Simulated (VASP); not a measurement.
Method: PBEsol GGA with spin-orbit coupling, VASP's PBE PAW potentials (set 64) (plane waves; VASP).

A VASP calculation is set up with these files.

**KPOINTS**
```
Automatic mesh
0
Gamma
3 3 3
0 0 0
```

### INCAR
```
SYSTEM  =  NbTl3Se4
PREC  =  Accurate; ENCUT  =  300; LREAL  =  F
LASPH  =  T
EDIFF  =  1E-6; NELM  =  100; ALGO  =  Normal
LMAXMIX  =  4
ISMEAR  =  0; SIGMA  =  0.01
GGA  =  PS; GGA_COMPAT  =  F
MAGMOM  =  0.0 0.0 0.0 0.0 0.0 0.0 0.0 0.0 0.0 0.0 0.0 0.0 0.0 0.0 0.0 0.0 0.0 0.0 0.0 0.0 0.0 0.0 0.0 0.0
LSORBIT  =  T; LNONCOLLINEAR  =  T
ISIF  =  2
LWAVE  =  F; LCHARG  =  F; LORBIT  =  11
```

File POSCAR:
```
NbTl3Se4
1
   -3.9787550000     3.9787550000     3.9787550000
    3.9787550000    -3.9787550000     3.9787550000
    3.9787550000     3.9787550000    -3.9787550000
Nb Tl Se
1 3 4
Direct
  0.0000000000   0.0000000000   0.0000000000
  0.5000000000   0.5000000000   0.0000000000
  0.0000000000   0.5000000000   0.5000000000
  0.5000000000   0.0000000000   0.5000000000
  0.6497000000   0.6497000000   0.6497000000
  0.3503000000   0.0000000000   0.0000000000
  0.0000000000   0.0000000000   0.3503000000
  0.0000000000   0.3503000000   0.0000000000
```

POTCAR, in this order: Nb_sv Tl_d Se (PBE.64 set). Program: vasp_ncl.

What VASP printed:

**OSZICAR**
```
       N       E                     dE             d eps       ncg     rms          rms(c)
DAV:   1     0.399649276813E+03    0.39965E+03   -0.27753E+04   964   0.992E+02
DAV:   2    -0.307798233029E+01   -0.40273E+03   -0.38951E+03  1044   0.291E+02
DAV:   3    -0.389603989552E+02   -0.35882E+02   -0.35454E+02  1176   0.865E+01
DAV:   4    -0.412810184698E+02   -0.23206E+01   -0.23092E+01  1488   0.180E+01
DAV:   5    -0.413582289900E+02   -0.77211E-01   -0.77087E-01  1360   0.261E+00    0.111E+01
DAV:   6    -0.396957294101E+02    0.16625E+01   -0.10652E+01  1304   0.121E+01    0.647E+00
DAV:   7    -0.391775427775E+02    0.51819E+00   -0.33289E+00  1272   0.745E+00    0.417E+00
DAV:   8    -0.390980228593E+02    0.79520E-01   -0.44255E-01  1096   0.287E+00    0.139E+00
DAV:   9    -0.391042741870E+02   -0.62513E-02   -0.88024E-02  1296   0.117E+00    0.705E-01
DAV:  10    -0.391024413657E+02    0.18328E-02   -0.57845E-03  1208   0.394E-01    0.269E-01
DAV:  11    -0.391024039662E+02    0.37400E-04   -0.35003E-03  1264   0.239E-01    0.964E-02
DAV:  12    -0.391023724989E+02    0.31467E-04   -0.30293E-04  1160   0.904E-02    0.371E-02
DAV:  13    -0.391023843570E+02   -0.11858E-04   -0.41675E-05  1264   0.267E-02    0.216E-02
DAV:  14    -0.391023805395E+02    0.38175E-05   -0.10021E-05  1216   0.151E-02    0.925E-03
DAV:  15    -0.391023799641E+02    0.57530E-06   -0.28588E-06  1008   0.703E-03
   1 F= -.39102380E+02 E0= -.39102380E+02  d E =-.121736-112  mag=    -0.0000     0.0000     0.0000
```

OUTCAR:
```
------------------------ aborting loop because EDIFF is reached ----------------------------------------
  FORCE on cell =-STRESS in cart. coord.  units (eV):
  Direction    XX          YY          ZZ          XY          YZ          ZX
  --------------------------------------------------------------------------------------
  Total       -3.2215782     -3.2215782     -3.2215782      0.0000000      0.0000000     -0.0000000
  in kB      -20.4869671    -20.4869671    -20.4869671      0.0000000      0.0000000     -0.0000000
  external PRESSURE =     -20.4869671 kB  Pullay stress =       0.0000000 kB
  volume of cell :      251.94
      direct lattice vectors                 reciprocal lattice vectors
    -3.978755000  3.978755000  3.978755000     0.000000000  0.125667451  0.125667451
     3.978755000 -3.978755000  3.978755000     0.125667451  0.000000000  0.125667451
     3.978755000  3.978755000 -3.978755000     0.125667451  0.125667451  0.000000000
 POSITION                                       TOTAL-FORCE (eV/Angst)
 -----------------------------------------------------------------------------------
      0.00000      0.00000      0.00000        -0.000000      0.000000      0.000000
      0.00000      0.00000      3.97876        -0.000000      0.000000      0.000000
      3.97876      0.00000      0.00000        -0.000000      0.000000      0.000000
      0.00000      3.97876      0.00000        -0.000000      0.000000     -0.000000
      2.58500      2.58500      2.58500         0.069302      0.069302      0.069302
     -1.39376      1.39376      1.39376         0.069302     -0.069302     -0.069302
      1.39376      1.39376     -1.39376        -0.069302     -0.069302      0.069302
      1.39376     -1.39376      1.39376        -0.069302      0.069302     -0.069302
 -----------------------------------------------------------------------------------
    total drift:                               -0.000011     -0.000011     -0.000011
  FREE ENERGIE OF THE ION-ELECTRON SYSTEM (eV)
  ---------------------------------------------------
  free  energy   TOTEN  =       -39.1023799641 eV

  energy  without entropy=      -39.1023799641  energy(sigma->0) =      -39.10237996

 total charge

# of ion       s       p       d       tot
------------------------------------------
    1        2.202   6.009   2.452  10.662
    2        1.269   0.192   9.650  11.111
    3        1.269   0.192   9.650  11.111
    4        1.269   0.192   9.650  11.111
    5        1.473   2.328   0.022   3.824
    6        1.473   2.328   0.022   3.824
    7        1.473   2.328   0.022   3.824
    8        1.473   2.328   0.022   3.824
--------------------------------------------------
tot         11.902  15.897  31.493  59.292

 magnetization (x)

# of ion       s       p       d       tot
------------------------------------------
    1        0.000   0.000   0.000   0.000
    2        0.000   0.000   0.000   0.000
    3        0.000   0.000   0.000   0.000
    4       -0.000   0.000   0.000   0.000
    5        0.000  -0.000  -0.000  -0.000
    6        0.000   0.000   0.000   0.000
    7       -0.000   0.000  -0.000  -0.000
    8        0.000   0.000   0.000   0.000
--------------------------------------------------
tot          0.000  -0.000   0.000   0.000

 magnetization (y)

# of ion       s       p       d       tot
------------------------------------------
    1        0.000   0.000   0.000   0.000
    2       -0.000   0.000  -0.000  -0.000
    3       -0.000  -0.000  -0.000  -0.000
    4        0.000  -0.000  -0.000  -0.000
    5        0.000   0.000  -0.000   0.000
    6       -0.000   0.000  -0.000  -0.000
    7        0.000   0.000   0.000   0.000
    8        0.000  -0.000   0.000   0.000
--------------------------------------------------
tot         -0.000  -0.000  -0.000  -0.000

 magnetization (z)

# of ion       s       p       d       tot
------------------------------------------
    1        0.000  -0.000   0.000   0.000
    2       -0.000  -0.000   0.000  -0.000
    3       -0.000   0.000   0.000   0.000
    4        0.000   0.000   0.000   0.000
    5        0.000   0.000  -0.000   0.000
    6        0.000  -0.000   0.000  -0.000
    7        0.000   0.000  -0.000   0.000
    8       -0.000   0.000  -0.000   0.000
--------------------------------------------------
tot          0.000   0.000   0.000   0.000

 Ion:    1  E_soc:     -0.1739544

 Ion:    2  E_soc:     -0.4203260

 Ion:    3  E_soc:     -0.4203260

 Ion:    4  E_soc:     -0.4203260

 Ion:    5  E_soc:     -0.0461236

 Ion:    6  E_soc:     -0.0461236

 Ion:    7  E_soc:     -0.0461236

 Ion:    8  E_soc:     -0.0461236
```
(Selected blocks of OUTCAR.)

At this cut-off the stress carries a Pulay error, which pulls relaxed volumes low.

The structure comes from a computed database's NbTl3Se4 entry (I-43m); how it stands against other phases isn't given here. The cell was not relaxed at this level. The run is one of a series of settings (GGA_COMPAT = .FALSE., LNONCOLLINEAR = .TRUE., LSORBIT = .TRUE., MAGMOM = 0.0 0.0 0.0 0.0 0.0 0.0 0.0 0.0 0.0 0.0 0.0 0.0 0.0 0.0 0.0 0.0 0.0 0.0 0.0 0.0 0.0 0.0 0.0 0.0, program vasp_ncl against the base run), some of them coarse on purpose.
